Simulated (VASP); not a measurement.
Output of a VASP run:

File OSZICAR:
```
...
DAV:   2    -0.527056099373E+02   -0.17837E+01   -0.10267E+01  1810   0.243E+01    0.154E+01
DAV:   3    -0.512502510776E+02    0.14554E+01   -0.67662E+00  1834   0.144E+01    0.119E+00
DAV:   4    -0.512896638686E+02   -0.39413E-01   -0.41445E-01  1804   0.410E+00    0.147E+00
DAV:   5    -0.512723916122E+02    0.17272E-01   -0.12722E-01  1782   0.290E+00    0.560E-01
DAV:   6    -0.512722278131E+02    0.16380E-03   -0.83151E-03  1686   0.684E-01    0.277E-01
DAV:   7    -0.512726496692E+02   -0.42186E-03   -0.15235E-03  1808   0.309E-01    0.200E-01
DAV:   8    -0.512724677895E+02    0.18188E-03   -0.11666E-03  1800   0.263E-01    0.442E-02
DAV:   9    -0.512724689151E+02   -0.11256E-05   -0.11982E-04  1722   0.753E-02    0.161E-02
DAV:  10    -0.512724765510E+02   -0.76358E-05   -0.20722E-05  1146   0.293E-02
   6 F= -.51272477E+02 E0= -.51270177E+02  d E =-.179211E-01
       N       E                     dE             d eps       ncg     rms          rms(c)
DAV:   1    -0.512620767832E+02    0.10392E-01   -0.17301E+00  1716   0.176E+01    0.360E-01
DAV:   2    -0.513094802808E+02   -0.47403E-01   -0.28385E-01  1800   0.382E+00    0.210E+00
DAV:   3    -0.512721747657E+02    0.37306E-01   -0.17114E-01  1794   0.318E+00    0.189E-01
DAV:   4    -0.512728746279E+02   -0.69986E-03   -0.53294E-03  1792   0.556E-01    0.178E-01
DAV:   5    -0.512729052593E+02   -0.30631E-04   -0.39260E-03  1810   0.477E-01    0.184E-01
DAV:   6    -0.512727322971E+02    0.17296E-03   -0.19723E-03  1796   0.314E-01    0.528E-02
DAV:   7    -0.512727404711E+02   -0.81740E-05   -0.13507E-04  1684   0.675E-02    0.178E-02
DAV:   8    -0.512727393074E+02    0.11637E-05   -0.91417E-06   864   0.294E-02
   7 F= -.51272739E+02 E0= -.51270558E+02  d E =-.181839E-01
       N       E                     dE             d eps       ncg     rms          rms(c)
DAV:   1    -0.512469954975E+02    0.25745E-01   -0.52013E+00  1710   0.280E+01    0.473E-01
DAV:   2    -0.513198992718E+02   -0.72904E-01   -0.47708E-01  1754   0.528E+00    0.237E+00
DAV:   3    -0.512731984141E+02    0.46701E-01   -0.18975E-01  1782   0.348E+00    0.407E-01
DAV:   4    -0.512741097839E+02   -0.91137E-03   -0.27034E-02  1786   0.114E+00    0.357E-01
DAV:   5    -0.512732643923E+02    0.84539E-03   -0.13728E-02  1770   0.837E-01    0.178E-01
DAV:   6    -0.512732152955E+02    0.49097E-04   -0.14715E-03  1832   0.313E-01    0.547E-02
DAV:   7    -0.512732546877E+02   -0.39392E-04   -0.17809E-04  1618   0.877E-02    0.160E-02
DAV:   8    -0.512732595689E+02   -0.48812E-05   -0.10899E-05   880   0.347E-02
   8 F= -.51273260E+02 E0= -.51271399E+02  d E =-.520262E-03
       N       E                     dE             d eps       ncg     rms          rms(c)
DAV:   1    -0.512694225612E+02    0.38321E-02   -0.86148E-01  1710   0.114E+01    0.193E-01
DAV:   2    -0.512824154086E+02   -0.12993E-01   -0.83256E-02  1768   0.224E+00    0.100E+00
DAV:   3    -0.512737095693E+02    0.87058E-02   -0.38718E-02  1774   0.159E+00    0.174E-01
DAV:   4    -0.512738194458E+02   -0.10988E-03   -0.43967E-03  1786   0.443E-01    0.133E-01
DAV:   5    -0.512737247049E+02    0.94741E-04   -0.18437E-03  1770   0.315E-01    0.781E-02
DAV:   6    -0.512737200334E+02    0.46714E-05   -0.23356E-04  1810   0.123E-01    0.289E-02
DAV:   7    -0.512737306275E+02   -0.10594E-04   -0.37108E-05  1238   0.424E-02    0.611E-03
DAV:   8    -0.512737311222E+02   -0.49476E-06   -0.37553E-06   762   0.185E-02
   9 F= -.51273731E+02 E0= -.51271697E+02  d E =-.991815E-03
```

File OUTCAR:
```
------------------------ aborting loop because EDIFF is reached ----------------------------------------
  FORCE on cell =-STRESS in cart. coord.  units (eV):
  Direction    XX          YY          ZZ          XY          YZ          ZX
  --------------------------------------------------------------------------------------
  Total       -2.3696892     -2.3696892     -0.8434286      0.0000000      0.0000000      0.0000000
  in kB      -17.7854801    -17.7854801     -6.3302742      0.0000000      0.0000000      0.0000000
  external PRESSURE =     -13.9670782 kB  Pullay stress =       0.0000000 kB
  volume of cell :      213.47
      direct lattice vectors                 reciprocal lattice vectors
     2.994429343  0.000000000  0.000000000     0.333953447  0.000000000  0.000000000
     0.000000000  2.994429343  0.000000000     0.000000000  0.333953447  0.000000000
     0.000000000  0.000000000 23.807195670     0.000000000  0.000000000  0.042004107
 POSITION                                       TOTAL-FORCE (eV/Angst)
 -----------------------------------------------------------------------------------
      1.49721      0.00000      8.32208        -0.000000      0.000000      0.003488
      0.00000      1.49721      9.63624         0.000000     -0.000000     -0.002025
      1.49721      0.00000     11.12838         0.000000      0.000000      0.002228
      0.00000      1.49721     12.67882         0.000000     -0.000000     -0.002228
      1.49721      0.00000     14.17096         0.000000      0.000000      0.002025
      0.00000      1.49721     15.48512         0.000000      0.000000     -0.003488
 -----------------------------------------------------------------------------------
    total drift:                                0.000000      0.000000      0.000000
  FREE ENERGIE OF THE ION-ELECTRON SYSTEM (eV)
  ---------------------------------------------------
  free  energy   TOTEN  =       -51.2737311222 eV

  energy  without entropy=      -51.2676294939  energy(sigma->0) =      -51.27169725

 reached required accuracy - stopping structural energy minimisation
```
(Selected blocks of OUTCAR.)

POSCAR:
```
V(100) slab
1
    2.9944293432     0.0000000000    -0.0000000000
    0.0000000000     2.9944293432     0.0000000000
    0.0000000000     0.0000000000    23.8071956695
V
6
Direct
  0.5000000000   0.0000000000   0.3427770000
  0.0000000000   0.5000000000   0.4056660000
  0.5000000000   0.0000000000   0.4685550000
  0.0000000000   0.5000000000   0.5314450000
  0.5000000000   0.0000000000   0.5943340000
  0.0000000000   0.5000000000   0.6572230000
```

Q: Write an INCAR and KPOINTS that could have produced this output.

A: Several could match; the one computed here: the input of the run itself, PBE GGA, plane waves, VASP's PBE PAW potentials (set 64).

File KPOINTS:
```
kpoints
0
Gamma
 9 9 1
0 0 0
```

INCAR:
```
ALGO = Normal
DIPOL = 0.5 0.5 0.5
EDIFF = 1E-5
EDIFFG = -0.03
ENCUT = 400
GGA = PE
IBRION = 2
IDIPOL = 3
ISIF = 2
ISMEAR = 1
LASPH = T
LCHARG = F
LDIPOL = T
LMAXMIX = 4
LREAL = F
LWAVE = T
NELM = 100
NELMIN = 4
NSW = 50
PREC = Normal
SIGMA = 0.1
SYSTEM = V(100) slab
```

POTCAR, in this order: V_sv (PBE.64 set). Program: vasp_std.

The cell is a thin slab with vacuum, built from V (bcc): (100) face. The run is not spin-polarised, so no magnetic state was tried.
